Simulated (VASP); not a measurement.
# ZrAs (F-43m) in VASP: further runs

Aim: see how the results for ZrAs move with the level of theory and the settings. Levels: PBE, LDA. Tasks: single point.

Program: VASP 6.6.1. These are calculated values, not measurements. Logs are shortened: lines on timing, memory, paths and dates and some standing lists are left out, and cuts for length are marked.

**1. The cell of the first run**

Symmetry: F-43m, No. 216, cubic system. Conventional cell: a = 6.058 Å, b = 6.058 Å, c = 6.058 Å, α = 90.00°, β = 90.00°, γ = 90.00°. Within 3.5 Å of Zr (site symmetry -43m) lie 4 As at 2.62 Å. As (site symmetry -43m) has 4 Zr at 2.62 Å within 3.5 Å.

**2. Single point, PBE (27.79 Å³/atom)**

INCAR

```
SYSTEM = ZrAs
PREC = Accurate
ENCUT = 500
EDIFF = 1E-6
ISMEAR = 0
SIGMA = 0.05
LREAL = .False.
LASPH = .True.
NELM = 120
ALGO = Normal
ISIF = 2
LWAVE = .False.
LCHARG = .False.
GGA = PE
NBANDS = 16
GGA_COMPAT = .False.
```

KPOINTS

```
Automatic mesh
0
Gamma
  10 10 10
  0 0 0
```

POSCAR

```
ZrAs
1.0
    0.0000000000      3.0290372385      3.0290372385
    3.0290372385      0.0000000000      3.0290372385
    3.0290372385      3.0290372385      0.0000000000
Zr As
1 1
Direct
    0.0000000000      0.0000000000      0.0000000000
    0.2500000000      0.2500000000      0.2500000000
```

Potentials or basis: VASP PAW PBE potentials, release 64 (Zr_sv, As).

Command:

```
$ cat potpaw_PBE.64/Zr_sv/POTCAR potpaw_PBE.64/As/POTCAR > POTCAR
$ mpirun -np 1 vasp_std > vasp.out
```

OUTCAR:

```text
SYSTEM = ZrAs
   PREC = Accurate
   ENCUT = 500
   EDIFF = 1E-6
   ISMEAR = 0
   LREAL = .False.
   LASPH = .True.
   NELM = 120
   ISIF = 2
   GGA = PE

 ion  position               nearest neighbor table
   1  0.000  0.000  0.000-   2 2.62   2 2.62   2 2.62   2 2.62
   2  0.250  0.250  0.250-   1 2.62   1 2.62   1 2.62   1 2.62

  LATTYP: Found a face centered cubic cell.
 ALAT       =     6.0580744770

  Lattice vectors:

 A1 = (   0.0000000000,   3.0290372385,   3.0290372385)
 A2 = (   3.0290372385,   0.0000000000,   3.0290372385)
 A3 = (   3.0290372385,   3.0290372385,   0.0000000000)

Analysis of symmetry for initial positions (statically):
=====================================================================
 Subroutine PRICEL returns:
 Original cell was already a primitive cell.

 Routine SETGRP: Setting up the symmetry group for a
 face centered cubic supercell.

 Subroutine GETGRP returns: Found 24 space group operations
 (whereof 24 operations were pure point group operations)
 out of a pool of 48 trial point group operations.

The static configuration has the point symmetry T_d .

Analysis of symmetry for dynamics (positions and initial velocities):
=====================================================================
 Subroutine PRICEL returns:
 Original cell was already a primitive cell.

 Routine SETGRP: Setting up the symmetry group for a
 face centered cubic supercell.

 Subroutine GETGRP returns: Found 24 space group operations
 (whereof 24 operations were pure point group operations)
 out of a pool of 48 trial point group operations.

The dynamic configuration has the point symmetry T_d .

 Subroutine INISYM returns: Found 24 space group operations
 (whereof 24 operations are pure point group operations),
 and found     1 'primitive' translations

----------------------------------------------------------------------------------------

                                     Primitive cell

  volume of cell :      55.5832

  direct lattice vectors                    reciprocal lattice vectors
     0.000000000  3.029037238  3.029037238    -0.165068951  0.165068951  0.165068951
     3.029037238  0.000000000  3.029037238     0.165068951 -0.165068951  0.165068951
     3.029037238  3.029037238  0.000000000     0.165068951  0.165068951 -0.165068951

  length of vectors
     4.283705544  4.283705544  4.283705544     0.285907810  0.285907810  0.285907810

  position of ions in fractional coordinates (direct lattice)
     0.000000000  0.000000000  0.000000000
     0.250000000  0.250000000  0.250000000

  ion indices of the primitive-cell ions
   primitive index   ion index
                 1           1
                 2           2

----------------------------------------------------------------------------------------

 KPOINTS: Automatic mesh

Automatic generation of k-mesh.
 Grid dimensions read from file:
 generate k-points for:   10   10   10

 Generating k-lattice:

  Cartesian coordinates                     Fractional coordinates (reciprocal lattice)
    -0.016506895  0.016506895  0.016506895     0.100000000  0.000000000  0.000000000
     0.016506895 -0.016506895  0.016506895     0.000000000  0.100000000  0.000000000
     0.016506895  0.016506895 -0.016506895     0.000000000  0.000000000  0.100000000

  Length of vectors
     0.028590781  0.028590781  0.028590781

  Shift w.r.t. Gamma in fractional coordinates (k-lattice)
     0.000000000  0.000000000  0.000000000

 Subroutine IBZKPT returns following result:
 ===========================================

 Found     47 irreducible k-points:

 Following reciprocal coordinates:
            Coordinates               Weight
  0.000000  0.000000  0.000000      1.000000
  0.100000  0.000000  0.000000      8.000000
  0.200000  0.000000  0.000000      8.000000
  0.300000  0.000000  0.000000      8.000000
  0.400000  0.000000  0.000000      8.000000
  0.500000  0.000000  0.000000      4.000000
[... 16 lines left out ...]
  0.300000  0.300000  0.000000      6.000000
  0.400000  0.300000  0.000000     24.000000
 [... further k-points ...]
   k-points           NKPTS =     47   k-points in BZ     NKDIM =     47   number of bands    NBANDS=     16
   number of dos      NEDOS =    301   number of ions     NIONS =      2
   total plane-waves  NPLWV =  32768
   dimension x,y,z NGX =    32 NGY =   32 NGZ =   32
   dimension x,y,z NGXF=    64 NGYF=   64 NGZF=   64
   ions per type =               1   1
   NGX,Y,Z   is equivalent  to a cutoff of  12.42, 12.42, 12.42 a.u.
   NGXF,Y,Z  is equivalent  to a cutoff of  24.84, 24.84, 24.84 a.u.
 SYSTEM =  ZrAs
   PREC   = accura    normal or accurate (medium, high low for compatibility)
   ISTART =      0    job   : 0-new  1-cont  2-samecut
   ICHARG =      2    charge: 1-file 2-atom 10-const
   ISPIN  =      1    spin polarized calculation?
   LNONCOLLINEAR =      F non collinear calculations
   LSORBIT =      F    spin-orbit coupling
   LASPH  =      T    aspherical Exc in radial PAW
   ENCUT  =  500.0 eV  36.75 Ry    6.06 a.u.   7.81  7.81  7.81*2*pi/ulx,y,z
   NELM   =    120;   NELMIN=  2; NELMDL= -5     # of ELM steps
   EDIFF  = 0.1E-05   stopping-criterion for ELM
   LREAL  =      F    real-space projection
   EDIFFG = 0.1E-04   stopping-criterion for IOM
   NSW    =      0    number of steps for IOM
   IBRION =     -1    ionic relax: 0-MD 1-quasi-New 2-CG
   NFREE  =      0    steps in history (QN), initial steepest desc. (CG)
   ISIF   =      2    stress and relaxation
   ISYM   =      2    0-nonsym 1-usesym 2-fastsym
   POTIM  = 0.5000    time-step for ionic-motion
   TEBEG  =    0.0;   TEEND  =   0.0 temperature during run
   PSTRESS=    0.0 pullay stress
   NELECT =      17.0000    total number of electrons
   NUPDOWN=      -1.0000    fix difference up-down
   EMIN   =  10.00;   EMAX   =-10.00  energy-range for DOS
   EFERMI =   0.00;   METHOD = LEGACY
   ISMEAR =     0;   SIGMA  =   0.05  broadening in eV -4-tet -1-fermi 0-gaus
   EFERMI_NEDOS =   21; number of points for ismear=-14 and -15
   IALGO  =     38    algorithm
   IMIX   =      4    mixing-type and parameters
     AMIX     =   0.40;   BMIX     =  1.00
     AMIX_MAG =   1.60;   BMIX_MAG =  1.00
  volume/ion in A,a.u.               =      27.79       187.55
  Fermi-wavevector in a.u.,A,eV,Ry     =   1.103003  2.084373 16.553048  1.216615
  Thomas-Fermi vector in A             =   2.239454
   LORBIT       =      0    0 simple, 1 ext, 2 COOP (PROOUT), +10 PAW based schemes
   GGA     = PE    functional components
   LHFCALC =     F    Hartree Fock is set to
   AEXX    =    0.0000 exact exchange contribution
   IVDW    =     0    specifies the selected vdW correction
   LEPSILON=     F    determine dielectric tensor
   LRPA    =     F    only Hartree local field effects (RPA)
 non-spin polarized calculation
 Gauss-broadening in eV      SIGMA  =   0.05
  energy-cutoff  :      500.00
  volume of cell :       55.58
 maximum number of plane-waves:      1423
   NGX = 15   NGY = 15   NGZ = 15

 number of electron      17.0000000 magnetization

 Free energy of the ion-electron system (eV)
  ---------------------------------------------------
  ext. energy  EPLUGINS =         0.00000000
  ---------------------------------------------------
  free energy    TOTEN  =       -14.09626289 eV

  energy without entropy =      -14.09469028  energy(sigma->0) =      -14.09547659

 E-fermi :   5.1912     XC(G=0):  -9.3505

 val. band max:        5.1729676207   @ k =   0.4000   0.2000   0.0000
 cond. band min:       5.1962680337   @ k =   0.2000   0.2000   0.0000
 fundamental gap:      0.0233004130
 Fermi energy:         5.1911531475

 k-point     1 :       0.0000    0.0000    0.0000
  band No.  band energies     occupation
      1     -44.5953      2.00000
      2     -22.6050      2.00000
      3     -22.6050      2.00000
      4     -22.6050      2.00000
      5      -6.1913      2.00000
      6       2.1309      2.00000
[... 8 lines left out ...]
     15      12.7703      0.00000
     16      12.7703      0.00000

 k-point     2 :       0.1000    0.0000    0.0000
  band No.  band energies     occupation
      1     -44.5949      2.00000
      2     -22.6123      2.00000
      3     -22.6061      2.00000
      4     -22.6061      2.00000
      5      -6.1263      2.00000
      6       1.9739      2.00000
[... 8 lines left out ...]
     15      12.2826      0.00000
     16      12.7919      0.00000

 k-point     3 :       0.2000    0.0000    0.0000
  band No.  band energies     occupation
      1     -44.5940      2.00000
      2     -22.6312      2.00000
      3     -22.6088      2.00000
      4     -22.6088      2.00000
      5      -5.9533      2.00000
      6       1.6630      2.00000
[... 8 lines left out ...]
     15      11.5747      0.00000
     16      13.0476      0.00000

 k-point     4 :       0.3000    0.0000    0.0000
  band No.  band energies     occupation
      1     -44.5928      2.00000
      2     -22.6544      2.00000
      3     -22.6122      2.00000
      4     -22.6122      2.00000
      5      -5.7339      2.00000
      6       1.4210      2.00000
[... 8 lines left out ...]
     15      11.5987      0.00000
     16      13.5849      0.00000

 k-point     5 :       0.4000    0.0000    0.0000
  band No.  band energies     occupation
      1     -44.5919      2.00000
      2     -22.6731      2.00000
      3     -22.6149      2.00000
      4     -22.6149      2.00000
      5      -5.5522      2.00000
      6       1.3225      2.00000
[... 8 lines left out ...]
     15      12.5819      0.00000
     16      14.0574      0.00000

 k-point     6 :       0.5000    0.0000    0.0000
  band No.  band energies     occupation
      1     -44.5915      2.00000
      2     -22.6802      2.00000
      3     -22.6159      2.00000
      4     -22.6159      2.00000
      5      -5.4819      2.00000
      6       1.3093      2.00000
[... 8 lines left out ...]
     15      13.3336      0.00000
     16      14.2276      0.00000

 k-point     7 :       0.1000    0.1000    0.0000
  band No.  band energies     occupation
      1     -44.5948      2.00000
      2     -22.6124      2.00000
      3     -22.6075      2.00000
      4     -22.6075      2.00000
      5      -6.1046      2.00000
      6       1.9082      2.00000
[... 8 lines left out ...]
     15      12.1780      0.00000
     16      12.8172      0.00000

 k-point     8 :       0.2000    0.1000    0.0000
  band No.  band energies     occupation
      1     -44.5940      2.00000
      2     -22.6266      2.00000
      3     -22.6106      2.00000
      4     -22.6097      2.00000
      5      -5.9674      2.00000
      6       1.6614      2.00000
[... 8 lines left out ...]
     15      11.8873      0.00000
     16      12.7693      0.00000

 k-point     9 :       0.3000    0.1000    0.0000
  band No.  band energies     occupation
      1     -44.5930      2.00000
      2     -22.6477      2.00000
      3     -22.6141      2.00000
      4     -22.6131      2.00000
      5      -5.7629      2.00000
      6       1.4414      2.00000
[... 8 lines left out ...]
     15      11.7423      0.00000
     16      13.1095      0.00000
[... 172 lines left out ...]
 k-point    19 :       0.5000    0.2000    0.0000
  band No.  band energies     occupation
      1     -44.5911      2.00000
      2     -22.6727      2.00000
      3     -22.6292      2.00000
      4     -22.6212      2.00000
      5      -5.4019      2.00000
      6       1.4096      2.00000
[... 8 lines left out ...]
     15      13.0587      0.00000
     16      13.9933      0.00000

 k-point    20 :      -0.4000    0.2000    0.0000
  band No.  band energies     occupation
      1     -44.5910      2.00000
      2     -22.6731      2.00000
      3     -22.6325      2.00000
      4     -22.6194      2.00000
      5      -5.3875      2.00000
      6       1.5669      2.00000
[... 8 lines left out ...]
     15      12.9103      0.00000
     16      14.0981      0.00000

 k-point    21 :      -0.3000    0.2000    0.0000
  band No.  band energies     occupation
      1     -44.5915      2.00000
      2     -22.6649      2.00000
      3     -22.6313      2.00000
      4     -22.6159      2.00000
      5      -5.4859      2.00000
      6       1.5359      2.00000
[... 8 lines left out ...]
     15      11.9353      0.00000
     16      13.9165      0.00000

 k-point    22 :      -0.2000    0.2000    0.0000
  band No.  band energies     occupation
      1     -44.5924      2.00000
      2     -22.6524      2.00000
      3     -22.6246      2.00000
      4     -22.6121      2.00000
      5      -5.6580      2.00000
      6       1.4728      2.00000
[... 8 lines left out ...]
     15      11.5150      0.00000
     16      13.2033      0.00000

 k-point    23 :       0.3000    0.3000    0.0000
  band No.  band energies     occupation
      1     -44.5920      2.00000
      2     -22.6553      2.00000
      3     -22.6222      2.00000
      4     -22.6222      2.00000
      5      -5.5797      2.00000
      6       1.1206      2.00000
[... 8 lines left out ...]
     15      12.1903      0.00000
     16      14.3857      0.00000

 k-point    24 :       0.4000    0.3000    0.0000
  band No.  band energies     occupation
      1     -44.5912      2.00000
      2     -22.6662      2.00000
      3     -22.6273      2.00000
      4     -22.6253      2.00000
      5      -5.4354      2.00000
      6       1.0714      2.00000
[... 8 lines left out ...]
     15      12.4352      0.00000
     16      14.2921      0.00000

 [... further k-points ...]

------------------------ aborting loop because EDIFF is reached ----------------------------------------

  FORCE on cell =-STRESS in cart. coord.  units (eV):
  Direction    XX          YY          ZZ          XY          YZ          ZX
  --------------------------------------------------------------------------------------
  -------------------------------------------------------------------------------------
  Total        0.0529410      0.0529410      0.0529410      0.0000000      0.0000000      0.0000000
  in kB        1.5260156      1.5260156      1.5260156      0.0000000      0.0000000      0.0000000
  external PRESSURE =       1.5260156 kB  Pullay stress =       0.0000000 kB

 VOLUME and BASIS-vectors are now :
 -----------------------------------------------------------------------------
  energy-cutoff  :      500.00
  volume of cell :       55.58
      direct lattice vectors                 reciprocal lattice vectors
     0.000000000  3.029037238  3.029037238    -0.165068951  0.165068951  0.165068951
     3.029037238  0.000000000  3.029037238     0.165068951 -0.165068951  0.165068951
     3.029037238  3.029037238  0.000000000     0.165068951  0.165068951 -0.165068951

 POSITION                                       TOTAL-FORCE (eV/Angst)
 -----------------------------------------------------------------------------------
      0.00000      0.00000      0.00000         0.000000      0.000000      0.000000
      1.51452      1.51452      1.51452        -0.000000     -0.000000     -0.000000
 -----------------------------------------------------------------------------------
    total drift:                               -0.000000     -0.000000     -0.000000

  FREE ENERGIE OF THE ION-ELECTRON SYSTEM (eV)
  ---------------------------------------------------
  free  energy   TOTEN  =       -14.0962628931 eV

  energy  without entropy=      -14.0946902786  energy(sigma->0) =      -14.09547659
```

It took 20 s on 1 thread of Intel Xeon (Emerald Rapids), shared host; peak memory 0.19 GiB.

Results:

| Quantity | Value |
| --- | --- |
| Free energy | -14.0963 eV |
| Pressure | 0.2 GPa |
| Band gap on the k mesh | zero (an odd number of electrons rules out a gap without spin polarisation) |

Levels at points of the mesh, in eV from the Fermi level:
```tsv
k point	band 6	band 7	band 8	band 9	band 10	band 11
(0.00, 0.00, 0.00)	-3.06	-3.06	-3.06	0.67	0.67	1.57
(0.50, 0.00, 0.00)	-3.88	-2.69	-2.69	1.04	1.04	1.08
(0.50, 0.50, 0.00)	-4.30	-1.95	-1.95	-0.65	1.19	1.49
```

Caveat: an odd number of electrons without spin polarisation forces a metal; a magnetic or distorted state may lie lower.

(Continued in part 2 of 2.)

The gap in the log of VASP goes by the Fermi energy; the results here count the filled bands.